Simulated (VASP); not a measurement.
# ScCd (Fm-3m) in VASP: notebook, part 2 of 2

VASP 6.6.1. The steps go on from the part before.

## (3) Relaxation of cell and atoms, r2SCAN, target pressure 30 GPa, at which the enthalpy is minimised

Input file POSCAR:

```
ScCd
1.0
    0.0000000000      2.8650000000      2.8650000000
    2.8650000000      0.0000000000      2.8650000000
    2.8650000000      2.8650000000      0.0000000000
Sc Cd
1 1
Direct
    0.0000000000      0.0000000000      0.0000000000
    0.5000000000      0.5000000000      0.5000000000
```

Input file INCAR.step1:

```
SYSTEM = ScCd
PREC = Accurate
ENCUT = 550
ISMEAR = -1
SIGMA = 0.05
LREAL = .FALSE.
LASPH = .TRUE.
NELM = 120
GGA = PE
ALGO = Normal
EDIFF = 1E-5
LWAVE = .TRUE.
LCHARG = .FALSE.
GGA_COMPAT = .FALSE.
IBRION = 2
ISIF = 3
EDIFFG = -0.005
NELMIN = 4
NSW = 100
```

Input file INCAR.step2:

```
SYSTEM = ScCd
PREC = Accurate
ENCUT = 550
EDIFF = 1E-7
ISMEAR = -1
SIGMA = 0.05
LREAL = .FALSE.
LASPH = .TRUE.
NELM = 120
ALGO = Normal
ISIF = 3
LWAVE = .FALSE.
LCHARG = .FALSE.
METAGGA = R2SCAN
LMIXTAU = .TRUE.
IBRION = 2
NSW = 60
EDIFFG = -0.01
PSTRESS = 300.0
ISTART = 1
GGA_COMPAT = .FALSE.
NELMIN = 4
```

Input file KPOINTS:

```
regular mesh
0
G
  8 8 8
  0 0 0
```

Potentials or basis: VASP PAW PBE potentials, release 64 (Sc_sv, Cd).

Started as:

```console
cat potpaw_PBE.64/Sc_sv/POTCAR potpaw_PBE.64/Cd/POTCAR > POTCAR
cp INCAR.step1 INCAR
mpirun -np 1 vasp_std > vasp.out
cp INCAR.step2 INCAR
mpirun -np 1 vasp_std > vasp.out
```

OUTCAR:

```text
SYSTEM = ScCd
   PREC = Accurate
   ENCUT = 550
   EDIFF = 1E-7
   ISMEAR = -1
   LREAL = .FALSE.
   LASPH = .TRUE.
   NELM = 120
   ISIF = 3
   METAGGA = R2SCAN
   IBRION = 2
   NSW = 60
   EDIFFG = -0.01
   PSTRESS = 300.0
   ISTART = 1
   NELMIN = 4

 ion  position               nearest neighbor table
   1  0.000  0.000  0.000-   2 2.87   2 2.87   2 2.87   2 2.87   2 2.87   2 2.87
   2  0.500  0.500  0.500-   1 2.87   1 2.87   1 2.87   1 2.87   1 2.87   1 2.87

  LATTYP: Found a face centered cubic cell.
 ALAT       =     5.7300000000

  Lattice vectors:

 A1 = (   0.0000000000,   2.8650000000,   2.8650000000)
 A2 = (   2.8650000000,   0.0000000000,   2.8650000000)
 A3 = (   2.8650000000,   2.8650000000,   0.0000000000)

Analysis of symmetry for initial positions (statically):
=====================================================================
 Subroutine PRICEL returns:
 Original cell was already a primitive cell.

 Routine SETGRP: Setting up the symmetry group for a
 face centered cubic supercell.

 Subroutine GETGRP returns: Found 48 space group operations
 (whereof 48 operations were pure point group operations)
 out of a pool of 48 trial point group operations.

The static configuration has the point symmetry O_h .

Analysis of symmetry for dynamics (positions and initial velocities):
=====================================================================
 Subroutine PRICEL returns:
 Original cell was already a primitive cell.

 Routine SETGRP: Setting up the symmetry group for a
 face centered cubic supercell.

 Subroutine GETGRP returns: Found 48 space group operations
 (whereof 48 operations were pure point group operations)
 out of a pool of 48 trial point group operations.

The dynamic configuration has the point symmetry O_h .

 Subroutine INISYM returns: Found 48 space group operations
 (whereof 48 operations are pure point group operations),
 and found     1 'primitive' translations

----------------------------------------------------------------------------------------

                                     Primitive cell

  volume of cell :      47.0331

  direct lattice vectors                    reciprocal lattice vectors
     0.000000000  2.865000000  2.865000000    -0.174520070  0.174520070  0.174520070
     2.865000000  0.000000000  2.865000000     0.174520070 -0.174520070  0.174520070
     2.865000000  2.865000000  0.000000000     0.174520070  0.174520070 -0.174520070

  length of vectors
     4.051721856  4.051721856  4.051721856     0.302277628  0.302277628  0.302277628

  position of ions in fractional coordinates (direct lattice)
     0.000000000  0.000000000  0.000000000
     0.500000000  0.500000000  0.500000000

  ion indices of the primitive-cell ions
   primitive index   ion index
                 1           1
                 2           2

----------------------------------------------------------------------------------------

 KPOINTS: regular mesh

Automatic generation of k-mesh.
 Grid dimensions read from file:
 generate k-points for:    8    8    8

 Generating k-lattice:

  Cartesian coordinates                     Fractional coordinates (reciprocal lattice)
    -0.021815009  0.021815009  0.021815009     0.125000000  0.000000000  0.000000000
     0.021815009 -0.021815009  0.021815009     0.000000000  0.125000000  0.000000000
     0.021815009  0.021815009 -0.021815009     0.000000000  0.000000000  0.125000000

  Length of vectors
     0.037784703  0.037784703  0.037784703

  Shift w.r.t. Gamma in fractional coordinates (k-lattice)
     0.000000000  0.000000000  0.000000000

 Subroutine IBZKPT returns following result:
 ===========================================

 Found     29 irreducible k-points:

 Following reciprocal coordinates:
            Coordinates               Weight
  0.000000  0.000000  0.000000      1.000000
  0.125000  0.000000  0.000000      8.000000
  0.250000  0.000000  0.000000      8.000000
  0.375000  0.000000  0.000000      8.000000
  0.500000  0.000000  0.000000      4.000000
  0.125000  0.125000  0.000000      6.000000
[... 16 lines left out ...]
  0.500000  0.250000  0.125000     48.000000
 -0.375000  0.250000  0.125000     24.000000
 [... further k-points ...]
   k-points           NKPTS =     29   k-points in BZ     NKDIM =     29   number of bands    NBANDS=     15
   number of dos      NEDOS =    301   number of ions     NIONS =      2
   total plane-waves  NPLWV =  32768
   dimension x,y,z NGX =    32 NGY =   32 NGZ =   32
   dimension x,y,z NGXF=    64 NGYF=   64 NGZF=   64
   ions per type =               1   1
   NGX,Y,Z   is equivalent  to a cutoff of  13.13, 13.13, 13.13 a.u.
   NGXF,Y,Z  is equivalent  to a cutoff of  26.26, 26.26, 26.26 a.u.
 SYSTEM =  ScCd
   PREC   = accura    normal or accurate (medium, high low for compatibility)
   ISTART =      1    job   : 0-new  1-cont  2-samecut
   ICHARG =      0    charge: 1-file 2-atom 10-const
   ISPIN  =      1    spin polarized calculation?
   LNONCOLLINEAR =      F non collinear calculations
   LSORBIT =      F    spin-orbit coupling
   LASPH  =      T    aspherical Exc in radial PAW
   ENCUT  =  550.0 eV  40.42 Ry    6.36 a.u.   7.75  7.75  7.75*2*pi/ulx,y,z
   NELM   =    120;   NELMIN=  4; NELMDL=  0     # of ELM steps
   EDIFF  = 0.1E-06   stopping-criterion for ELM
   LREAL  =      F    real-space projection
   EDIFFG = -.1E-01   stopping-criterion for IOM
   NSW    =     60    number of steps for IOM
   IBRION =      2    ionic relax: 0-MD 1-quasi-New 2-CG
   NFREE  =      1    steps in history (QN), initial steepest desc. (CG)
   ISIF   =      3    stress and relaxation
   ISYM   =      2    0-nonsym 1-usesym 2-fastsym
   POTIM  = 0.5000    time-step for ionic-motion
   TEBEG  =    0.0;   TEEND  =   0.0 temperature during run
   PSTRESS=  300.0 pullay stress
   NELECT =      23.0000    total number of electrons
   NUPDOWN=      -1.0000    fix difference up-down
   EMIN   =  10.00;   EMAX   =-10.00  energy-range for DOS
   EFERMI =   0.00;   METHOD = LEGACY
   ISMEAR =    -1;   SIGMA  =   0.05  broadening in eV -4-tet -1-fermi 0-gaus
   EFERMI_NEDOS =   21; number of points for ismear=-14 and -15
   IALGO  =     38    algorithm
   IMIX   =      4    mixing-type and parameters
     AMIX     =   0.40;   BMIX     =  1.00
     AMIX_MAG =   1.60;   BMIX_MAG =  1.00
  volume/ion in A,a.u.               =      23.52       158.70
  Fermi-wavevector in a.u.,A,eV,Ry     =   1.289782  2.437334 22.633787  1.663536
  Thomas-Fermi vector in A             =   2.421653
   LORBIT       =      0    0 simple, 1 ext, 2 COOP (PROOUT), +10 PAW based schemes
   METAGGA = R2SCAN    functional components
   LHFCALC =     F    Hartree Fock is set to
   AEXX    =    0.0000 exact exchange contribution
   IVDW    =     0    specifies the selected vdW correction
   LEPSILON=     F    determine dielectric tensor
   LRPA    =     F    only Hartree local field effects (RPA)
 conjugate gradient relaxation of ions
 non-spin polarized calculation
  energy-cutoff  :      550.00
  volume of cell :       47.03
 maximum number of plane-waves:      1411
   NGX = 15   NGY = 15   NGZ = 15

--------------------------------------- Ionic step        1  -------------------------------------------

 number of electron      22.9999995 magnetization

 Free energy of the ion-electron system (eV)
  ---------------------------------------------------
  ext. energy  EPLUGINS =         0.00000000
  ---------------------------------------------------
  free energy    TOTEN  =       -31.21870966 eV

  energy without entropy =      -31.20372059  energy(sigma->0) =      -31.21121512

 E-fermi :   3.1985     XC(G=0): -11.0884

 val. band max:        3.1973973773   @ k =   0.2500   0.0000   0.0000
 cond. band min:       3.2810906247   @ k =   0.5000   0.0000   0.0000
 fundamental gap:      0.0836932474
 Fermi energy:         3.1985384928

 k-point     1 :       0.0000    0.0000    0.0000
  band No.  band energies     occupation
      1     -49.0721      2.00000
      2     -26.7112      2.00000
      3     -26.7112      2.00000
      4     -26.7112      2.00000
      5      -6.3091      2.00000
      6      -6.3091      2.00000
      7      -6.1585      2.00000
      8      -6.1585      2.00000
      9      -6.1585      2.00000
     10      -4.2180      2.00000
     11       4.5736      0.00000
     12       4.5736      0.00000
     13       4.5736      0.00000
     14       5.2326      0.00000
     15       5.2326      0.00000
[... 563 lines left out ...]
  enthalpy is  TOTEN    =       -23.3563054297 eV   P V=        7.0438825850

--------------------------------------- Ionic step        5  -------------------------------------------

 number of electron      23.0000001 magnetization

 Free energy of the ion-electron system (eV)
  ---------------------------------------------------
  ext. energy  EPLUGINS =         0.00000000
  ---------------------------------------------------
  free energy    TOTEN  =       -30.34405224 eV

  energy without entropy =      -30.33178826  energy(sigma->0) =      -30.33792025

 E-fermi :   4.7779     XC(G=0): -12.3032

 val. band max:        4.7016325718   @ k =  -0.3750   0.1250   0.0000
 cond. band min:       4.7961711072   @ k =   0.5000   0.0000   0.0000
 fundamental gap:      0.0945385354
 Fermi energy:         4.7778656448

 k-point     1 :       0.0000    0.0000    0.0000
  band No.  band energies     occupation
      1     -46.8339      2.00000
      2     -24.5195      2.00000
      3     -24.5195      2.00000
      4     -24.5195      2.00000
      5      -5.4575      2.00000
      6      -5.4575      2.00000
      7      -5.2651      2.00000
      8      -5.2651      2.00000
      9      -5.2651      2.00000
     10      -3.6245      2.00000
     11       6.5292      0.00000
     12       6.5292      0.00000
     13       6.5292      0.00000
     14       7.5886      0.00000
     15       7.5886      0.00000
[... 443 lines left out ...]
  FREE ENERGIE OF THE ION-ELECTRON SYSTEM (eV)
  ---------------------------------------------------
  free  energy   TOTEN  =       -30.3440522378 eV

  energy  without entropy=      -30.3317882569  energy(sigma->0) =      -30.33792025

  enthalpy is  TOTEN    =       -23.3576376656 eV   P V=        6.9864145721

 reached required accuracy - stopping structural energy minimisation
```

It took 3.7 min on 1 thread of Intel Xeon 6975P-C (Granite Rapids), shared host; peak memory 0.22 GiB.

What came out:

- Free energy: -30.3441 eV
- Relaxed volume: 18.66 Å³/atom
- Relaxed cell: a = 3.751 Å, b = 3.751 Å, c = 3.751 Å, α = 60.00°, β = 60.00°, γ = 60.00°
- Space group after relaxing (to 0.1 Å): Fm-3m (No. 225)
- Energy change on relaxing (the run minimises the enthalpy): +437.3 meV/atom
- Ionic steps: 5
- Pressure after relaxing: 30.0 GPa
- Band gap on the k mesh: zero (an odd number of electrons rules out a gap without spin polarisation)

The path:
| step | energy change (eV) | largest force (eV/Å) | pressure (GPa) | volume (Å³) |
| --- | --- | --- | --- | --- |
| 1 | 0.0000 | 0.0000 | 3.59 | 47.03 |
| 2 | 6.7703 | 0.0000 | 161.42 | 25.27 |
| 3 | 0.7008 | 0.0000 | 25.73 | 38.31 |
| 4 | 0.8185 | 0.0000 | 28.65 | 37.62 |
| 5 | 0.8747 | 0.0000 | 29.99 | 37.31 |

Final structure:
```cif
data_structure
_symmetry_space_group_name_H-M 'P 1'
_symmetry_Int_Tables_number 1
_cell_length_a 3.7508
_cell_length_b 3.7508
_cell_length_c 3.7508
_cell_angle_alpha 60.000
_cell_angle_beta 60.000
_cell_angle_gamma 60.000
_cell_volume 37.31
loop_
_atom_site_label
_atom_site_type_symbol
_atom_site_fract_x
_atom_site_fract_y
_atom_site_fract_z
_atom_site_occupancy
Sc1 Sc 0.00000 0.00000 0.00000 1
Cd1 Cd 0.50000 0.50000 0.50000 1
```

Caveat: the cell is relaxed towards a set pressure, so the run minimises the enthalpy, not the energy; the volume moved by over 15 % at a fixed basis, so the end points are rough; the PAW data sets were made with another functional, which shifts forces and pressure a little.

The gap in the log of VASP goes by the Fermi energy; the results here count the filled bands.